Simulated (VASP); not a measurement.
# A slab model of Bi2Se3 quintuple layer monolayer, part 2 of 3

How does Bi2Se3 quintuple layer monolayer behave as a surface?

VASP 6.6.1; PBE with D3(BJ); plane waves and PAW (Se, Bi).

So far. Step 2 (Surface relaxation): The run ended after 13 ionic steps, 0.098 eV below its first step, once forces and stress met EDIFFG = -0.02.

### 3. Vacuum level and density of states

A static run writes the electrostatic potential without exchange and correlation (LVHAR), which is flat in the vacuum and gives the level to count from. The dipole correction cancels the field that unlike faces would set up across the vacuum.

INCAR

```
SYSTEM = Bi2Se3
PREC = Normal
ENCUT = 300
EDIFF = 1E-06
NELM = 120
ISMEAR = -1
SIGMA = 0.05
LREAL = .FALSE.
ALGO = Fast
GGA = PE
IVDW = 12
NBANDS = 29
LORBIT = 11
LWAVE = .FALSE.
LCHARG = .TRUE.
LASPH = .TRUE.
IDIPOL = 3
LDIPOL = .TRUE.
DIPOL = 0.5 0.5 0.5
LVHAR = .TRUE.
LVACPOTAV = .TRUE.
LELF = .TRUE.
NEDOS = 1500
```

POSCAR

```
Bi2Se3
1.0
    4.1217974546      0.0000000000      0.0000000000
   -2.0608987273      3.5695813050      0.0000000000
    0.0000000000      0.0000000000     25.2000000000
Se Bi
3 2
Direct
    0.3333333333      0.6666666667      0.3605646895
    0.0000000000      0.0000000000      0.5000000000
    0.6666666667      0.3333333333      0.6394353105
    0.6666666667      0.3333333333      0.4233509058
    0.3333333333      0.6666666667      0.5766490942
```

KPOINTS

```
Automatic mesh
0
Gamma
12 12 1
0 0 0
```

PAW data sets: Se and Bi (PBE family, release 64).

Started as:

```console
mpirun -np 2 vasp_std
```

The log of the run:

```text
[banner, memory and clock lines left out]
running    2 mpi-ranks, on    1 nodes
 distrk:  each k-point on    2 cores,    1 groups
 distr:  one band on    1 cores,    2 groups

 POSCAR found type information on POSCAR SeBi
 POSCAR found :  2 types and       5 ions
 LDA part: xc-table for (Slater+PW92), standard interpolation
|                                                                             |
|           W    W    AA    RRRRR   N    N  II  N    N   GGGG   !!!           |
|           W    W   A  A   R    R  NN   N  II  NN   N  G    G  !!!           |
|           W    W  A    A  R    R  N N  N  II  N N  N  G       !!!           |
|           W WW W  AAAAAA  RRRRR   N  N N  II  N  N N  G  GGG   !            |
|           WW  WW  A    A  R   R   N   NN  II  N   NN  G    G                |
|           W    W  A    A  R    R  N    N  II  N    N   GGGG   !!!           |
|                                                                             |
|     The number of bands has been changed from the values supplied in        |
|     The orbitals not found in the WAVECAR file will be initialized with     |
|     random numbers, which is usually adequate. For correlated               |
|     calculations, however, you should redo the groundstate calculation.     |
|     I found NBANDS = 29. Now, NBANDS = 30.                                  |
|                                                                             |

 POSCAR, INCAR and KPOINTS ok, starting setup
 FFT: planning ... GRIDC
 FFT: planning ... GRID_SOFT
 FFT: planning ... GRID
 WAVECAR not read
 entering main loop
       N       E                     dE             d eps       ncg     rms          rms(c)
DAV:   1     0.143807195999E+03    0.14381E+03   -0.65011E+03  1140   0.438E+02
DAV:   2    -0.163760212140E+01   -0.14544E+03   -0.13578E+03  1678   0.110E+02
DAV:   3    -0.203649389541E+02   -0.18727E+02   -0.18489E+02  1442   0.427E+01
DAV:   4    -0.210333744442E+02   -0.66844E+00   -0.66812E+00  1498   0.884E+00
DAV:   5    -0.210413638423E+02   -0.79894E-02   -0.79891E-02  1586   0.984E-01    0.661E+00
RMM:   6    -0.202102691997E+02    0.83109E+00   -0.10754E+00  1319   0.261E+00    0.388E+00
RMM:   7    -0.201976938629E+02    0.12575E-01   -0.22701E-01  1310   0.138E+00    0.189E+00
RMM:   8    -0.201974690814E+02    0.22478E-03   -0.32306E-02  1488   0.616E-01    0.366E-01
RMM:   9    -0.201963293675E+02    0.11397E-02   -0.71812E-03  1457   0.311E-01    0.173E-01
RMM:  10    -0.201964218899E+02   -0.92522E-04   -0.15020E-03  1709   0.137E-01    0.131E-01
RMM:  11    -0.201964103527E+02    0.11537E-04   -0.18587E-04  1455   0.577E-02    0.268E-02
RMM:  12    -0.201964190143E+02   -0.86615E-05   -0.40330E-05  1687   0.241E-02    0.699E-03
RMM:  13    -0.201964266328E+02   -0.76185E-05   -0.71515E-06  1585   0.104E-02    0.625E-03
RMM:  14    -0.201964469370E+02   -0.20304E-04   -0.16221E-06  1254   0.492E-03    0.366E-03
RMM:  15    -0.201964578113E+02   -0.10874E-04   -0.63431E-07  1155   0.291E-03    0.274E-03
RMM:  16    -0.201964754426E+02   -0.17631E-04   -0.38852E-07  1198   0.218E-03    0.732E-03
RMM:  17    -0.201964844833E+02   -0.90407E-05   -0.13579E-07  1176   0.127E-03    0.667E-03
RMM:  18    -0.201964846655E+02   -0.18229E-06   -0.12283E-07  1100   0.121E-03
|                                                                             |
|           W    W    AA    RRRRR   N    N  II  N    N   GGGG   !!!           |
|           W    W   A  A   R    R  NN   N  II  NN   N  G    G  !!!           |
|           W    W  A    A  R    R  N N  N  II  N N  N  G       !!!           |
|           W WW W  AAAAAA  RRRRR   N  N N  II  N  N N  G  GGG   !            |
|           WW  WW  A    A  R   R   N   NN  II  N   NN  G    G                |
|           W    W  A    A  R    R  N    N  II  N    N   GGGG   !!!           |
|                                                                             |
|     Did not find any points to average over, which means that no vacuum     |
|     field-free region was found. Please increase the size of  your cell     |
|     in the dimension of the dipole correction to obtain accurate            |
|     workfunction values.                                                    |
|                                                                             |

   1 F= -.21795864E+02 E0= -.21795861E+02  d E =-.634714E-05
```

Wall time 38 s (2 MPI ranks of Intel Xeon Platinum 8488C (Sapphire Rapids), shared host); peak memory 0.37 GiB.

OUTCAR, selected parts (step 3):

```text
  LATTYP: Found a hexagonal cell.
 ALAT       =     4.1217974546
 C/A-ratio  =     6.1138375375

The static configuration has the point symmetry D_3d.

 Found     19 irreducible k-points:

   k-points           NKPTS =     19   k-points in BZ     NKDIM =     19   number of bands    NBANDS=     30

   dimension x,y,z NGX =    18 NGY =   18 NGZ =  108
   dimension x,y,z NGXF=    36 NGYF=   36 NGZF=  216

   ENCUT  =  300.0 eV  22.05 Ry    4.70 a.u.   5.82  5.82 35.59*2*pi/ulx,y,z

   NELECT =      28.0000    total number of electrons

 E-fermi :  -1.6567

 k-point     1 :       0.0000    0.0000    0.0000
  band No.  band energies     occupation
    ...
     10      -3.2047      2.00000
     11      -2.9491      2.00000
     12      -2.8498      2.00000
     13      -2.8498      2.00000
     14      -2.5676      2.00000
     15      -1.2688      0.00085
     16      -0.0205      0.00000
     17      -0.0205      0.00000
     18       0.4980      0.00000
     19       0.9842      0.00000
    ...

 k-point     2 :       0.0833   -0.0000    0.0000
  band No.  band energies     occupation
    ...
     10      -3.3148      2.00000
     11      -3.2878      2.00000
     12      -2.8141      2.00000
     13      -2.6123      2.00000
     14      -2.2612      1.99999
     15      -0.8324      0.00000
     16      -0.2632      0.00000
     17       0.0927      0.00000
     18       0.7125      0.00000
     19       1.0873      0.00000
    ...

 Edisp (eV)   -1.59938

  Total       0.07546     0.07546     0.09712    -0.00000     0.00000     0.00000
  in kB       0.32610     0.32610     0.41968    -0.00000     0.00000     0.00000
  external pressure =        0.36 kB  Pullay stress =        0.00 kB

  energy-cutoff  :      300.00
  volume of cell :      370.77
      direct lattice vectors                 reciprocal lattice vectors
     4.121797455  0.000000000  0.000000000     0.242612601  0.140072450  0.000000000
    -2.060898727  3.569581305  0.000000000     0.000000000  0.280144901  0.000000000
     0.000000000  0.000000000 25.200000000     0.000000000  0.000000000  0.039682540

 POSITION                                       TOTAL-FORCE (eV/Angst)
 -----------------------------------------------------------------------------------
     -0.00000      2.37972      9.08623         0.000000      0.000000     -0.012120
      0.00000      0.00000     12.60000        -0.000000      0.000000      0.000000
      2.06090      1.18986     16.11377        -0.000000     -0.000000      0.012120
      2.06090      1.18986     10.66844         0.000000     -0.000000     -0.010074
     -0.00000      2.37972     14.53156        -0.000000      0.000000      0.010074
 -----------------------------------------------------------------------------------
    total drift:                                0.000000      0.000000      0.000000

  FREE ENERGIE OF THE ION-ELECTRON SYSTEM (eV)
  ---------------------------------------------------
  free  energy   TOTEN  =       -21.7958637915 eV

  energy  without entropy=      -21.7958574443  energy(sigma->0) =      -21.79586062

 vacuum level on the upper side and lower side of the slab         3.739         3.739

 total charge
# of ion       s       p       d       tot
------------------------------------------
    1        1.484   2.277   0.019   3.779
    2        1.470   2.332   0.021   3.823
    3        1.484   2.277   0.019   3.779
    4        1.827   1.524   0.157   3.507
    5        1.827   1.524   0.157   3.507
--------------------------------------------------
tot          8.091   9.932   0.372  18.395

[... 2 parts as in an earlier step ...]

[... 7 further parts left out ...]
```

This step gave:

```
electronic cycles                                 : 18
vacuum levels                                     : 3.739, 3.739 eV
ionisation potentials of the upper and lower face : 5.942, 5.942 eV
electron affinities of the upper and lower face   : 5.008, 5.008 eV
```

The density of states has structure finer than the step of the table below, so its rows give means over 1 eV, whole bins alone (the curve runs from -12.0 to 8.89 eV). Peaks (eV: height): total -11.8: 7.81, 7.6: 6.65, 8.2: 7.52, 8.5: 6.93; Se s -11.8: 5.36, -9.5: 0.749; Se p -3.2: 1.51, -2.1: 1.91, -1.1: 2.93, -0.3: 2.71; Se d 6.5: 0.197, 6.8: 0.175, 7.5: 0.279, 8.2: 0.361; Bi s -10.2: 2.29, -9.8: 2.14, -9.5: 1.92, -0.2: 0.488.

Means over bins of 0.086 eV. The density of states by energy, zero at the valence-band top; means over each step; values in states/eV/cell:

```csv
energy (eV),total,Se s,Se p,Se d,Bi s,Bi p,Bi d
-11,0.0256,0.0155,1.5e-4,2.1e-6,0.00331,4.7e-4,1.3e-4
-10,2.35,0.337,0.0585,0.00599,1.59,0.0136,0.00323
-9,1.38,0.369,0.0313,0.00190,0.766,0.0125,0.00167
-8,0.277,0.0946,0.00477,6.4e-5,0.145,9.4e-4,8.6e-5
-7,0,0,0,0,0,0,0
-6,0,0,0,0,0,0,0
-5,0.339,0.00449,0.0821,4.9e-4,7.5e-5,0.0904,8.6e-4
-4,1.93,0.0149,0.506,0.00517,0.00622,0.510,0.00983
-3,4.11,0.0577,1.21,0.0147,0.0291,1.02,0.0327
-2,4.44,0.0531,1.54,0.0178,0.0317,0.971,0.0518
-1,4.67,0.0177,2.22,0.00761,0.0781,0.257,0.146
0,2.56,0.00530,1.21,0.00341,0.219,0.0539,0.0486
1,0.103,0.00886,0.00957,0.00137,8.4e-4,0.0404,7.5e-4
2,2.89,0.124,0.488,0.0498,0.0131,1.08,0.0456
3,3.96,0.0577,0.795,0.0894,0.0412,1.58,0.0478
4,3.51,0.0408,0.926,0.0677,0.00579,1.30,0.0224
5,2.67,0.0138,0.505,0.0997,0.00233,0.608,0.176
6,2.63,0.0115,0.0729,0.0961,0.00294,0.0726,0.234
7,4.18,0.0176,0.152,0.151,0.00436,0.122,0.355
8,6.34,0.0305,0.292,0.279,0.0217,0.153,0.560
```

Zero at the Fermi level. The planar average of the electrostatic potential by height:

```csv
height (Å),planar average of the electrostatic potential (eV)
0.0,5.40
0.5,5.40
1.0,5.40
1.5,5.40
2.0,5.40
2.5,5.40
3.0,5.40
3.5,5.40
4.0,5.40
4.5,5.40
5.0,5.40
5.5,5.40
6.0,5.39
6.5,5.38
7.0,5.32
7.5,5.07
8.0,3.97
8.5,-1.01
9.0,-4.95
9.5,-5.51
10.0,-6.14
10.5,-10.2
11.0,-8.87
11.5,-2.91
12.0,-2.49
12.5,-4.97
13.0,-4.17
13.5,-1.23
14.0,-6.68
14.5,-10.5
15.0,-8.03
15.5,-5.27
16.0,-5.40
16.5,-3.37
17.0,2.82
17.5,4.81
18.0,5.26
18.5,5.37
19.0,5.39
19.5,5.40
20.0,5.40
20.5,5.40
21.0,5.40
21.5,5.40
22.0,5.40
22.5,5.40
23.0,5.40
23.5,5.40
24.0,5.40
24.5,5.40
25.0,5.40
```

Density of states in the PAW spheres, an atom over height of the layer and energy from the Fermi level.

Values in states/eV, 22 rows by 5 columns, each cell a mean:
```
0.00 0.01 0.00 0.01 0.00
0.00 0.00 0.00 0.00 0.00
0.17 0.06 0.13 0.06 0.17
0.76 0.30 0.72 0.30 0.76
0.68 0.21 0.96 0.21 0.68
0.83 0.24 1.01 0.24 0.83
0.58 0.30 0.34 0.30 0.58
0.64 0.49 0.32 0.49 0.64
0.69 0.61 0.39 0.61 0.69
0.47 0.54 0.45 0.54 0.47
0.46 0.58 0.47 0.58 0.46
0.30 0.47 0.44 0.47 0.30
0.12 0.26 0.30 0.26 0.12
0.10 0.24 0.26 0.24 0.10
0.09 0.21 0.23 0.21 0.09
0.01 0.02 0.02 0.02 0.01
0.00 0.00 0.00 0.00 0.00
0.00 0.00 0.00 0.00 0.00
0.00 0.00 0.00 0.00 0.00
0.00 0.00 0.00 0.00 0.00
0.00 0.00 0.00 0.00 0.00
0.00 0.00 0.00 0.00 0.00
```
Columns: height of the layer (Å) from 9.1 to 16.1 (not evenly spaced); rows upwards: energy from the Fermi level (eV) from -7.9 to 0.5.

Electrostatic potential energy in the ca plane at fractional y = 0.333, with atoms of Se and Bi within 0.2 Å of it. With pseudopotentials it is smooth inside the atoms' cores, unlike the true potential.

Values in eV, 6 rows by 16 columns, each cell a mean:
```
  4   4   4   4   4   4   3   0 -21 -19   0   1   0  -4 -16   0
  4   4   4   4   4   4   3  -5 -44 -42  -3   2   1 -19 -39 -10
  4   4   4   4   4   4   3  -3 -41 -39  -2   2   1 -15 -41  -7
  4   4   4   4   4   4   3   0 -12 -11   0   1  -1  -2  -6   2
  4   4   4   4   4   4   2  -1   0   1  -1  -1  -6  -3   2   3
  4   4   4   4   4   4   2  -1  -1   0   0  -1  -5  -3   1   3
```
Columns run along c (16.0 Å, from fractional 0.07 to 0.71 of the cell; values clipped at the 3rd and 97th percentile), rows up along a (4.1 Å). Atoms in or near the plane, at fractional coordinates: Se at (0.64, 0.67), Bi at (0.42, 0.67).

ELF in the ca plane at fractional y = 0.333, with atoms of Se and Bi within 0.2 Å of it. It is the smooth field of the valence electrons, not physical close to the nuclei.

Ten even steps from '0' (0.00) to '9' (0.95), each cell a mean:
```
00000000000000001234445677632332111246788875
00000000000000000011247899862111001357888987
00000000000000000000258999984100001368768998
00000000000000000000258999984100001468757998
00000000000000000000248999983100001368878998
00000000000000000012236899852111001257889987
00000000000000001244544566433443212345677764
00000000000020013567664322235665334443344321
00000000000000024677775310146776445653110000
00000000000000024677775311146776435653211100
00000000000000013466664332234665323443455432
```
Columns run along c (16.0 Å, from fractional 0.07 to 0.71 of the cell), rows up along a (4.1 Å). Atoms in or near the plane, at fractional coordinates: Se at (0.64, 0.67), Bi at (0.42, 0.67).

Valence density in the ca plane at fractional y = 0.333, with atoms of Se and Bi within 0.2 Å of it. It is the smooth field of the valence electrons, not physical close to the nuclei.

Ten even steps from '0' (-0.05 e/Å³) to '9' (0.80 e/Å³), each cell a mean:
```
00000000000000000111223333322211111223554311
00000000000000000011123434432111111236999631
00000000000000000001123322432110011248858952
00000000000000000001123202332110011248605952
00000000000000000001123323432111011248969941
00000000000000000011123444422111111235898521
00000000000000000111223333222221111223443211
00000000000000000112332221122332222222221110
00000000000000000123332111123343323222111000
00000000000000000123332111123333323222111000
00000000000000000112222222122222222222221110
```
Columns run along c (16.0 Å, from fractional 0.07 to 0.71 of the cell), rows up along a (4.1 Å). Atoms in or near the plane, at fractional coordinates: Se at (0.64, 0.67), Bi at (0.42, 0.67).

The map of layer states is cut here 0.5 eV above the Fermi level, so it leaves out the states above that.

The vacuum level lies 5.94 eV above the highest filled level at the upper face; both faces agree, as the slab has next to no dipole.

The program found no field-free point at its default tolerance, but its printed level agrees with the flat part of the planar average.

(Continued in part 3 of 3.)

[Lines on the potential files, build, host, timing and source positions are cut from VASP's logs without a mark.]

[Logs are printed without paths, hosts, clocks, repeated set-up lines and the standing remarks that a program may print on its own settings, such as how far it seeks lower states.]

[Hosts, paths, dates, database ids (printed as entryN), source tags and the programs' standing remarks are cut or masked in the printed files.]

[In band tables of VASP the shares of atoms and orbitals are scaled to a sum of 1 inside the atoms' spheres.]

[Runs that stopped without an error message from VASP are left out.]
